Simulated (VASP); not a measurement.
Method: revPBE GGA, VASP's PBE PAW potentials (set 64) (plane waves; VASP).

VASP input:

**KPOINTS**
```
Automatic mesh
0
Gamma
8 8 1
0 0 0
```

**INCAR**
```
LWAVE  =  .FALSE.
GGA  =  RE   ! revPBE
PREC  =  Accurate
LREAL  =  .FALSE.
ENCUT  =  300   ! plane-wave cut-off (eV)
SYSTEM  =  CdI2
LMAXMIX  =  4   ! l cut-off of mixed one-centre charges
LASPH  =  .TRUE.   ! aspherical one-centre terms
EDIFF  =  1E-6
LCHARG  =  .FALSE.
NELM  =  100   ! most electronic steps
ISIF  =  2
SIGMA  =  0.02   ! width (eV)
ALGO  =  Normal   ! blocked Davidson
ISMEAR  =  0
```

### POSCAR
```
CdI2
1
    4.2219370000     0.0000000000     0.0000000000
   -2.1109680000     3.6563040000     0.0000000000
    0.0000000000     0.0000000000    28.6703850000
Cd I
4 8
Direct
  0.0000000000   0.0000000000   0.0000000000
  0.6666670000   0.3333330000   0.7499500000
  0.3333330000   0.6666670000   0.2500500000
  0.0000000000   0.0000000000   0.5000000000
  0.0000000000   0.0000000000   0.3091700000
  0.0000000000   0.0000000000   0.6908300000
  0.6666670000   0.3333330000   0.4411000000
  0.3333330000   0.6666670000   0.5589000000
  0.3333330000   0.6666670000   0.8091300000
  0.6666670000   0.3333330000   0.1908700000
  0.6666670000   0.3333330000   0.9411000000
  0.3333330000   0.6666670000   0.0589000000
```

POTCAR, in this order: Cd I (PBE.64 set). Program: vasp_std.

Problem. What will the output report for the number of irreducible k-points (NKPTS), largest plane-wave count, number of space-group operations, FFT grid (NGX, NGY, NGZ)?

Solution. 
```yaml
number of irreducible k-points (NKPTS): 10
largest_plane_wave_count: 5268
number_of_space_group_operations: 12
FFT grid (NGX, NGY, NGZ): 24 × 24 × 162
```

The structure comes from a computed database's CdI2 entry; how it stands against other phases isn't given here. The cell was not relaxed at this level.
